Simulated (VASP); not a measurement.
All values below come from r2SCAN meta-GGA, VASP's PBE PAW potentials (set 64) (plane waves; VASP 6.6.1).

The input files of a VASP run:

KPOINTS:
```
kpoints
0
gamma
  8 8 8
0 0 0
```

**POSCAR**
```
Ni3Al
3.523430
  1.0000000316   0.0000000000   0.0000000000
  0.0000000000   1.0000000316   0.0000000000
  0.0000000000   0.0000000000   1.0000000316
Al Ni
1 3
Direct
  0.0000000000   0.0000000000   0.0000000000
  0.0000000000   0.5000000000   0.5000000000
  0.5000000000   0.0000000000   0.5000000000
  0.5000000000   0.5000000000   0.0000000000
```

### INCAR
```
ALGO = Normal
EDIFF = 1E-7
ENCUT = 480
ISIF = 2
ISMEAR = 1
ISPIN = 2
LASPH = .TRUE.
LCHARG = .FALSE.
LMAXMIX = 4
LMIXTAU = .TRUE.
LORBIT = 10
LREAL = .FALSE.
LWAVE = .FALSE.
MAGMOM = -0.0 0.3 0.3 0.3
METAGGA = R2SCAN
NELM = 100
PREC = Accurate
SIGMA = 0.1
SYSTEM = Ni3Al
```

POTCAR, in this order: Al Ni (PBE.64 set). Program: vasp_std.

Output

### OSZICAR
```
       N       E                     dE             d eps       ncg     rms          rms(c)
DAV:   1     0.167059928388E+03    0.16706E+03   -0.14447E+04  2808   0.207E+03
DAV:   2    -0.413870868310E+02   -0.20845E+03   -0.20124E+03  2808   0.371E+02
DAV:   3    -0.521979250289E+02   -0.10811E+02   -0.99453E+01  3064   0.114E+02
DAV:   4    -0.524301429236E+02   -0.23222E+00   -0.23089E+00  3248   0.158E+01
DAV:   5    -0.524370613075E+02   -0.69184E-02   -0.69168E-02  3480   0.249E+00    0.204E+01
DAV:   6    -0.500863648680E+02    0.23507E+01   -0.87905E+01  2988   0.160E+02    0.228E+01
DAV:   7    -0.442571184924E+02    0.58292E+01   -0.22485E+01  3052   0.799E+01    0.274E+00
DAV:   8    -0.443206949521E+02   -0.63576E-01   -0.79640E-01  3276   0.108E+01    0.280E+00
DAV:   9    -0.442899540928E+02    0.30741E-01   -0.25567E-01  3108   0.795E+00    0.104E+00
DAV:  10    -0.442983796866E+02   -0.84256E-02   -0.26385E-02  3440   0.216E+00    0.512E-01
DAV:  11    -0.442989577374E+02   -0.57805E-03   -0.56253E-03  3528   0.129E+00    0.352E-01
DAV:  12    -0.442994531866E+02   -0.49545E-03   -0.20293E-03  3376   0.613E-01    0.972E-02
DAV:  13    -0.442995324878E+02   -0.79301E-04   -0.16967E-04  3140   0.194E-01    0.411E-02
DAV:  14    -0.442995477387E+02   -0.15251E-04   -0.24274E-05  3292   0.575E-02    0.179E-02
DAV:  15    -0.442995477224E+02    0.16282E-07   -0.47518E-06  3424   0.238E-02    0.715E-03
DAV:  16    -0.442995476988E+02    0.23528E-07   -0.25588E-06  3528   0.202E-02    0.320E-03
DAV:  17    -0.442995472236E+02    0.47525E-06   -0.30713E-07  2504   0.656E-03    0.259E-03
DAV:  18    -0.442995467985E+02    0.42510E-06   -0.25430E-08  1604   0.233E-03    0.939E-04
DAV:  19    -0.442995469001E+02   -0.10163E-06   -0.11688E-08  1544   0.144E-03    0.573E-04
DAV:  20    -0.442995469077E+02   -0.75747E-08   -0.28261E-09  1524   0.717E-04
   1 F= -.44299547E+02 E0= -.44299740E+02  d E =0.579191E-03  mag=     0.8371
```

File OUTCAR:
```
------------------------ aborting loop because EDIFF is reached ----------------------------------------
  FORCE on cell =-STRESS in cart. coord.  units (eV):
  Direction    XX          YY          ZZ          XY          YZ          ZX
  --------------------------------------------------------------------------------------
  Total        0.1356563      0.1356563      0.1356563      0.0000000     -0.0000000      0.0000000
  in kB        4.9688236      4.9688236      4.9688236      0.0000000     -0.0000000      0.0000000
  external PRESSURE =       4.9688236 kB  Pullay stress =       0.0000000 kB
  volume of cell :       43.74
      direct lattice vectors                 reciprocal lattice vectors
     3.523430111  0.000000000  0.000000000     0.283814342  0.000000000  0.000000000
     0.000000000  3.523430111  0.000000000     0.000000000  0.283814342  0.000000000
     0.000000000  0.000000000  3.523430111     0.000000000  0.000000000  0.283814342
 POSITION                                       TOTAL-FORCE (eV/Angst)
 -----------------------------------------------------------------------------------
      0.00000      0.00000      0.00000         0.000000      0.000000      0.000000
      0.00000      1.76172      1.76172         0.000000      0.000000      0.000000
      1.76172      0.00000      1.76172         0.000000      0.000000      0.000000
      1.76172      1.76172      0.00000         0.000000      0.000000      0.000000
 -----------------------------------------------------------------------------------
    total drift:                                0.000000      0.000000      0.000000
  FREE ENERGIE OF THE ION-ELECTRON SYSTEM (eV)
  ---------------------------------------------------
  free  energy   TOTEN  =       -44.2995469077 eV

  energy  without entropy=      -44.3001260982  energy(sigma->0) =      -44.29973997

 total charge

# of ion       s       p       d       tot
------------------------------------------
    1        0.412   0.416   0.000   0.828
    2        0.521   0.574   8.392   9.486
    3        0.521   0.574   8.392   9.486
    4        0.521   0.574   8.392   9.486
--------------------------------------------------
tot          1.976   2.136  25.175  29.288

 magnetization (x)

# of ion       s       p       d       tot
------------------------------------------
    1       -0.003  -0.016   0.000  -0.019
    2       -0.008  -0.028   0.353   0.317
    3       -0.008  -0.028   0.353   0.317
    4       -0.008  -0.028   0.353   0.317
--------------------------------------------------
tot         -0.026  -0.102   1.060   0.933
```
(Selected blocks of OUTCAR.)

**OUTCAR**
```
 val. band max:        9.8378819769   @ k =   0.3750   0.2500   0.0000

 cond. band min:       9.8410616827   @ k =   0.1250   0.0000   0.0000


 Fermi energy:         9.8382530587

 spin component 1

 k-point     1 :       0.0000    0.0000    0.0000
  band No.  band energies     occupation
      1      -0.8464      1.00000
      2       5.0298      1.00000
      3       5.7170      1.00000
      4       5.7170      1.00000
      5       6.0487      1.00000
      6       6.0487      1.00000
      7       6.0487      1.00000
      8       8.1165      1.00000
      9       8.1165      1.00000
     10       8.1165      1.00000
     11       8.9705      1.00000
     12       8.9705      1.00000
     13       9.3073      1.00000
     14       9.4226      1.00000
     15       9.4226      1.00000
     16       9.4226      1.00000
     17      10.7083     -0.00000
     18      10.7083     -0.00000
     19      10.7083     -0.00000
     20      16.6431      0.00000

 k-point     2 :       0.1250    0.0000    0.0000
  band No.  band energies     occupation
      1      -0.6427      1.00000
      2       5.0884      1.00000
      3       5.6038      1.00000
      4       5.8434      1.00000
      5       6.0847      1.00000
      6       6.0847      1.00000
      7       6.0946      1.00000
      8       8.0119      1.00000
      9       8.0119      1.00000
     10       8.0665      1.00000
     11       8.8582      1.00000
     12       8.9723      1.00000
     13       9.0717      1.00000
     14       9.0717      1.00000
     15       9.2358      1.00000
     16       9.4227      1.00000
     17       9.9342     -0.02035
     18      11.3149     -0.00000
     19      11.3149     -0.00000
     20      16.6203      0.00000

 k-point     3 :       0.2500    0.0000    0.0000
  band No.  band energies     occupation
      1      -0.0426      1.00000
      2       4.8256      1.00000
      3       5.5169      1.00000
...
```

The compound is Ni3Al in the L1_2 structure. The cell was relaxed beforehand, but not to zero pressure at these settings: about 5 kB remains. It is a metal, so the "val. band max" and "cond. band min" lines only give the levels on the k-mesh next to the Fermi energy, not a gap.
